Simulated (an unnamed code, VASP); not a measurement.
## HfSeS: VASP beside the unnamed code

One calculation is typed for both programs; each brings its own data sets. How far apart do they land? Of the first pair: The structure shown is the start of the unnamed-code relaxation below; VASP solves that cell, so the two are compared at the walk's first step.

Calculated with the unnamed code; plane waves, with VASP 6.6.1 beside it; PBE with D3(BJ).

### Step 1. The starting structure

The cell holds 3 atoms: 1 Hf, 1 S and 1 Se. Its edges and angles: a = 3.705 Å, b = 3.705 Å, c = 33.200 Å, α = 90.0°, β = 90.0°, γ = 120.0°. Vacuum lies along c.

### Step 2. The unnamed code: relaxation, PBE with D3(BJ)

The unnamed code runs on its PAW soft_1 files.

The two programs are compared at the cell with which this relaxation starts, whose forces are those of its first step.

input.yaml reads:

```yaml
crystal:
  lattice:
    - [3.705, 0.0, 0.0]
    - [-1.8525, 3.208624121, 0.0]
    - [0.0, 0.0, 33.2]
  atoms:
    - { symbol: Hf, position: [0.0, 0.0, 0.5] }
    - { symbol: S, position: [0.3333333333, 0.6666666667, 0.5451807229] }
    - { symbol: Se, position: [0.6666666667, 0.3333333333, 0.4548192771] }
  periodic: [true, true, false]
kpoints:
  mp_grid: { grid: [6, 6, 1] }
hamiltonian:
  xc: pbe
  dispersion: d3bj
  pseudopotentials: { kind: paw, paw: { folder: soft_1 } }
scf:
  occupations: { method: fermi_dirac, width: 0.02 }
relax:
  f_tol: 0.01
  max_steps: 100
  cell: {}
output:
  write_density: true
  write_potential: true
  elf: true
  volumetric_format: npy
```

The run is started by

```console
$ dft run input.yaml --threads 4 --pin off --max-ram 17510MiB --backend cpu --events-out ev --progress --plain --runs-dir out
```

Numbers of over 12 decimals in the logs are rounded to 6 here.

Log:

```text
Engine: dft, aarch64-unknown-linux-gnu
Pseudopotentials: kind: paw
Pseudopotential: Hf, paw, valence charge 26, recommended cutoff 420 eV (normal), soft_1/Hf.paw
Pseudopotential: S, paw, valence charge 6, recommended cutoff 420 eV (normal), soft_1/S.paw
Pseudopotential: Se, paw, valence charge 16, recommended cutoff 420 eV (normal), soft_1/Se.paw
Functional definition: PBE
  parameter kappa = 0.804
  parameter beta = 0.066725
  exchange = pbe_x(kappa = kappa, mu = beta*pi^2/3)
  correlation = pbe_c(beta = beta)
Crystal: 3 atoms, lattice volume = 394.680 Å³
Basis set: ecut = 420 eV, 7743 PW (Γ), exchange–correlation on 50×50×450 points (8 copies of the dense FFT grid, shifted against one another)
Bands: 29, of which v1, the nominal top of the filled ones, is band 24 counted from 1 (23 counted from 0)
Symmetry: 6 space group operations
Space group: P3m1 (ITA 156), of the structure as read, at distance tolerance 7.3e-5 Å
k-points: 7 of 36 (time reversal used)
Non-local potential: Hf, projectors of the file, l = 0: 3, l = 1: 2, l = 2: 2, l = 3: 3
Non-local potential: S, projectors of the file, l = 0: 2, l = 1: 2, l = 2: 1
Non-local potential: Se, projectors of the file, l = 0: 2, l = 1: 2, l = 2: 3, l = 3: 1
PAW form: soft (Blöchl's): semilocal exchange-correlation on the pseudo side does not see the compensation charge
PAW one-centre angular grid: Hf, 590 points (default); XC on 64 Gauss nodes
PAW one-centre angular grid: S, 110 points (default); XC on 64 Gauss nodes
PAW one-centre angular grid: Se, 590 points (default); XC on 64 Gauss nodes
Initial density: superposition of atomic densities (neutral atoms: chi_scale 0, normalization atom)
Initial wavefunctions: pseudopotential atomic-orbital guess
Functional: x = pbe(κ = 0.804, μ = 0.219515), c = pbe(β = 0.066725)
SCF iter   1: F=—  HF=-22099.074491 eV  |F-HF|=—  |Δ(HF+E_count)|=         —  Δρ=2.03e-2  dr2=2.83e0  ethr=3.10e-3  ⟨swp⟩=14.9  Hψ=1402  notcnv=0
preconditioner: auto → Resta (q_TF=auto, 1.920 Å⁻¹)  ε∞=1.7  [insulator: Δε(μ)=1.818 eV  Ē_g=11.841 eV  σ=0.020 eV  W_gap=1.00  n_scr=20 (ndim 8)  ℏωp=10.2 eV  f_vac=0.795  D(μ)=0.00/eV (n_scr^D=0)  ε∞_Penn≈1.7  vacuum switching on, ρ_ref=1.0e-2 e/Å³]
SCF iter   2: F=—  HF=-22098.460018 eV  |F-HF|=—  |Δ(HF+E_count)|=   6.14e-1  Δρ=9.84e-3  dr2=1.17e0  ethr=3.10e-3  ⟨swp⟩=4.7  Hψ=497  notcnv=0  defer=7
SCF iter   3: F=—  HF=-22098.386207 eV  |F-HF|=—  |Δ(HF+E_count)|=   7.38e-2  Δρ=6.21e-3  dr2=7.11e-1  ethr=2.44e-3  ⟨swp⟩=5.1  Hψ=463  notcnv=0  defer=6
SCF iter   4: F=—  HF=-22098.323246 eV  |F-HF|=—  |Δ(HF+E_count)|=   6.30e-2  Δρ=3.74e-3  dr2=9.27e-2  ethr=1.48e-3  ⟨swp⟩=3.6  Hψ=376  notcnv=0  defer=6
SCF iter   5: F=—  HF=-22098.306613 eV  |F-HF|=—  |Δ(HF+E_count)|=   1.66e-2  Δρ=1.64e-3  dr2=1.06e-2  ethr=1.93e-4  ⟨swp⟩=3.6  Hψ=375  notcnv=0  defer=6
SCF iter   6: F=—  HF=-22098.308686 eV  |F-HF|=—  |Δ(HF+E_count)|=   2.07e-3  Δρ=7.13e-4  dr2=1.30e-3  ethr=2.22e-5  ⟨swp⟩=3.0  Hψ=464  notcnv=0  defer=6
SCF iter   7: F=—  HF=-22098.308159 eV  |F-HF|=—  |Δ(HF+E_count)|=   5.27e-4  Δρ=3.24e-4  dr2=3.62e-4  ethr=2.70e-6  ⟨swp⟩=3.6  Hψ=458  notcnv=0  defer=6
SCF iter   8: F=—  HF=-22098.308086 eV  |F-HF|=—  |Δ(HF+E_count)|=   7.22e-5  Δρ=7.13e-5  dr2=2.80e-5  ethr=7.55e-7  ⟨swp⟩=3.0  Hψ=427  notcnv=0  defer=6
SCF iter   9: F=—  HF=-22098.308031 eV  |F-HF|=—  |Δ(HF+E_count)|=   5.52e-5  Δρ=2.58e-5  dr2=3.38e-6  ethr=5.83e-8  ⟨swp⟩=3.1  Hψ=414  notcnv=0  defer=6
SCF iter  10: F=—  HF=-22098.308031 eV  |F-HF|=—  |Δ(HF+E_count)|=   2.34e-7  Δρ=7.62e-6  dr2=2.67e-7  ethr=7.03e-9  ⟨swp⟩=2.9  Hψ=414  notcnv=0  defer=6
SCF iter  11: F=-22098.308031 eV  HF=-22098.308031 eV  |F-HF|=4.45e-9  |Δ(HF+E_count)|=   5.87e-8  Δρ=1.93e-6  dr2=9.99e-9  ethr=2.08e-10  ⟨swp⟩=14.9  Hψ=1982  notcnv=0
SCF 1 converged in 11 iterations: F = -22098.308031 eV  dr2 = 9.99e-9
  greatest PAW one-centre occupation: 1.000 electrons in one spin orbital (limit 2), on the Se atom at site 2 (counted from 0), in its partial waves of l = 2
relax step   1: F+E_penalty+E_count = -22098.30803076 eV  Δ(F+E_penalty+E_count) = +0.000e0 eV  max|allowed force component| = 1.906e0 eV/Å  Δτ_max = 0.0000 Å  P = -0.214 N/m  Ω = 394.680 Å³  fix = [c, alpha, beta]  reactions: c -0.000 N/m  (11 SCF iters, dr2 threshold 1.00e-7 eV, accepted)
[...]
relax step   5: F+E_penalty+E_count = -22098.42274274 eV  Δ(F+E_penalty+E_count) = -2.615e-4 eV  max|allowed force component| = 1.076e-2 eV/Å  Δτ_max = 0.0050 Å  P = +0.022 N/m  Ω = 389.611 Å³  energy of the carried Pulay correction = +1.804e-4 eV  fix = [c, alpha, beta]  reactions: c +0.000 N/m  (6 SCF iters, dr2 threshold 2.38e-7 eV, accepted)
[...]
relax step   6: F+E_penalty+E_count = -22098.42274667 eV  Δ(F+E_penalty+E_count) = -3.931e-6 eV  max|allowed force component| = 4.455e-4 eV/Å  Δτ_max = 0.0006 Å  P = -0.001 N/m  Ω = 389.678 Å³  energy of the carried Pulay correction = +1.780e-4 eV  fix = [c, alpha, beta]  reactions: c -0.000 N/m  (5 SCF iters, dr2 threshold 7.23e-9 eV, accepted)
[...]
relax step   7: F+E_penalty+E_count = -22098.42258747 eV  Δ(F+E_penalty+E_count) = +1.592e-4 eV  max|allowed force component| = 4.167e-4 eV/Å  Δτ_max = 0.0000 Å  P = -0.002 N/m  Ω = 389.678 Å³  fix = [c, alpha, beta]  reactions: c -0.000 N/m  stress off target by 2.43e-3 N/m on what of the cell is left free  SCF on the basis re-selected at this cell (its energy is not comparable with the rows above)  (10 SCF iters)
basis re-selected at this cell: Δ(F+E_penalty+E_count) = +1.592e-4 eV, ΔP = -0.001 N/m vs the last step (what re-selecting the basis moved, of the pressure what is left beyond the Pulay correction that the steps carried, after the strain that the cell walked since its last selection, with what the two solves' SCF thresholds leave and, on support functions, any second-order correction that the steps lacked; it is no m [...]
SCF converged after 10 iterations
Free energy (F): -22098.422587 eV
Harris-Foulkes:  -22098.422587 eV  (|F-HF|=1.02e-10)
Internal energy: -22098.422587 eV  (E = F + TS)
E sigma→0 (E₀):  -22098.422587 eV
Fermi energy:    -5.360588 eV
--- Per-component energies (eV) ---
  E_band       = -1306.120603
  E_kinetic    = 621.340026
  E_local      = -134768.042730  (includes V_loc(G=0)·N_el)
  E_nonlocal   = -259.470116
  E_hartree    = 66891.860122
  E_xc         = -440.155608
  E_vxc        = -427.299282  (∫ρ·V_xc dr)
  E_paw        = -10435.833965  (= ΣΔE_a)
  E_vpaw       = -256.368572  (= ΣTr[D̂ρ^β])
  E_aug_tail   = -0.000292  (compensation charges beyond the density's cutoff)
  E_ewald      = 56292.601840
  E_disp       = -0.721864  (pairwise vdW)
  E_smearing   = -0.000000  (= −TS)
  E_closure    = 0.000000  (closes the sum)
  Σ components = -22098.422587   (vs F -22098.422587, Δ=0.00e0)
--- Forces (eV/Å), atoms counted from 1 ---
  atom   1  Hf     0.00000000    -0.00000000     0.00041679
  atom   2  S      0.00000000    -0.00000000    -0.00017220
  atom   3  Se     0.00000000     0.00000000    -0.00024426
  max |Σ_I F_I| component: 3.25e-7 eV/Å
--- 2D stress c σ (N/m, compression-positive) ---
       -0.002428      -0.000000      -0.000000
       -0.000000      -0.002428       0.000000
       -0.000000       0.000000      -0.000000
  P = ½ c Tr σ = -0.0024 N/m
--- Band table (eV; the first three rows and the last of 7) ---
  k-point 0: bands = [... 20 lower, -8.6034, -6.9918, -5.7287, -5.7287, -4.1352, -4.1352, -3.5455, -1.1843, ... 1 higher]
  k-point 1: bands = [... 20 lower, -8.4912, -7.4132, -6.5714, -6.3594, -4.2904, -3.3511, -2.9827, -1.4452, ... 1 higher]
  k-point 2: bands = [... 20 lower, -8.5966, -8.4231, -6.9844, -6.8232, -4.8099, -2.5402, -2.3738, -0.6357, ... 1 higher]
  k-point 6: bands = [... 20 lower, -9.3027, -8.0346, -7.9180, -7.8256, -3.3942, -2.8256, -2.5691, -0.5238, ... 1 higher]
--- Relaxed structure (6 steps of the walk, 5 accepted, 1 SCFs on fresh bases) ---
  F+E_penalty+E_count = -22098.42258747 eV   max|allowed force component| = 4.167e-4 eV/Å   (the final SCF, on the basis selected at the relaxed cell)
  cell:  # Å, volume = 389.6782 Å³
    - [3.681448, 0, 0]
    - [-1.840724, 3.188228, 0]
    - [0, 0, 33.2]
  atoms:
    - { symbol: Hf, position: [2.674376694808114e-18, 0, 0.502328] }
    - { symbol: S, position: [0.333333, 0.666667, 0.544448] }
    - { symbol: Se, position: [0.666667, 0.333333, 0.453224] }
```

The job ended after 19 s (4 threads of Arm Neoverse V1, shared host; peak memory 0.7 GiB).

### Step 3. VASP: single point, PBE with D3(BJ), start cell, pair 1

The same cell, functional, mesh and smearing now go to VASP, with its own data sets.

Lines of VASP's logs that name or quote its potential files are left out.

INCAR reads:

```
SYSTEM = HfSeS
PREC = Accurate
ENCUT = 400
EDIFF = 1E-06
NELM = 120
ISMEAR = -1
SIGMA = 0.02
LREAL = .FALSE.
ALGO = Normal
GGA = PE
IVDW = 12
NBANDS = 17
LASPH = .TRUE.
LORBIT = 11
LWAVE = .FALSE.
LCHARG = .FALSE.
ISIF = 2
LDIPOL = .TRUE.
IDIPOL = 3
DIPOL = 0.5 0.5 0.5
LVHAR = .TRUE.
GGA_COMPAT = .FALSE.
EFERMI = MIDGAP
NELMDL = -8
KPAR = 2
```

POSCAR reads:

```
HfSeS
1.0
    3.7050000000      0.0000000000      0.0000000000
   -1.8525000000      3.2086240000      0.0000000000
    0.0000000000      0.0000000000     33.2000000000
Hf S Se
1 1 1
Direct
    0.0000000000      0.0000000000      0.5000000000
    0.3333333333      0.6666666667      0.5451807229
    0.6666666667      0.3333333333      0.4548192771
```

KPOINTS reads:

```
Automatic mesh
0
Gamma
6 6 1
0 0 0
```

The projector-augmented-wave data sets are Hf_pv, S and Se (PBE family, release 64).

The run is started by

```console
$ mpirun -np 2 vasp_std
```

Log:

```text
[banner, memory and clock lines left out]
running    2 mpi-ranks, on    1 nodes
 distrk:  each k-point on    1 cores,    2 groups
 distr:  one band on    1 cores,    1 groups

 POSCAR found type information on POSCAR HfS Se
 POSCAR found :  3 types and       3 ions
 LDA part: xc-table for (Slater+PW92), standard interpolation
 POSCAR, INCAR and KPOINTS ok, starting setup
 FFT: planning ... GRIDC
 FFT: planning ... GRID_SOFT
 FFT: planning ... GRID
 WAVECAR not read
 entering main loop
       N       E                     dE             d eps       ncg     rms          rms(c)
DAV:   1     0.994712935152E+02    0.99471E+02   -0.81011E+03   310   0.729E+02
DAV:   2    -0.972926579501E+01   -0.10920E+03   -0.10571E+03   320   0.150E+02
DAV:   3    -0.233075985339E+02   -0.13578E+02   -0.13538E+02   327   0.542E+01
DAV:   4    -0.235016672453E+02   -0.19407E+00   -0.19374E+00   340   0.839E+00
DAV:   5    -0.235059568908E+02   -0.42896E-02   -0.42880E-02   339   0.120E+00
DAV:   6    -0.235061339710E+02   -0.17708E-03   -0.17693E-03   355   0.242E-01
DAV:   7    -0.235061431856E+02   -0.92146E-05   -0.92115E-05   356   0.524E-02
DAV:   8    -0.235061435719E+02   -0.38632E-06   -0.38623E-06   324   0.972E-03    0.468E+01
DAV:   9    -0.219170124192E+02    0.15891E+01   -0.44020E+00   279   0.103E+01    0.353E+01
DAV:  10    -0.219571762920E+02   -0.40164E-01   -0.24007E+00   337   0.870E+00    0.102E+01
DAV:  11    -0.218186459675E+02    0.13853E+00   -0.60246E-01   296   0.429E+00    0.273E+00
DAV:  12    -0.218184156608E+02    0.23031E-03   -0.40534E-02   355   0.119E+00    0.495E-01
DAV:  13    -0.218179624826E+02    0.45318E-03   -0.41150E-03   339   0.326E-01    0.435E-01
DAV:  14    -0.218175825059E+02    0.37998E-03   -0.76163E-04   356   0.141E-01    0.699E-02
[...]
DAV:  19    -0.218180615526E+02   -0.12941E-03   -0.17433E-05   311   0.135E-02    0.892E-03
DAV:  20    -0.218181293762E+02   -0.67824E-04   -0.28882E-06   304   0.500E-03    0.736E-03
DAV:  21    -0.218181586152E+02   -0.29239E-04   -0.40044E-07   289   0.260E-03    0.129E-03
DAV:  22    -0.218181980862E+02   -0.39471E-04   -0.12891E-06   246   0.308E-03    0.195E-03
DAV:  23    -0.218182059654E+02   -0.78792E-05   -0.12701E-07   272   0.104E-03    0.138E-03
DAV:  24    -0.218182121476E+02   -0.61821E-05   -0.13252E-07   239   0.913E-04    0.365E-04
DAV:  25    -0.218182138474E+02   -0.16998E-05   -0.29963E-08   248   0.457E-04    0.327E-04
DAV:  26    -0.218182145101E+02   -0.66276E-06   -0.72174E-09   259   0.237E-04
   1 F= -.22532759E+02 E0= -.22532759E+02  d E =-.455022E-11
```

[end of part 1 of 2]

[Lines on the potential files, build, host, timing and source positions are cut from VASP's logs without a mark.]

[Logs are printed without paths, hosts, clocks, repeated set-up lines and the standing remarks that a program may print on its own settings, such as how far it seeks lower states.]

[Hosts, paths, dates, database ids (printed as entryN), source tags and the programs' standing remarks are cut or masked in the printed files.]

[VASP runs that did not converge can be left out without a line of their own.]
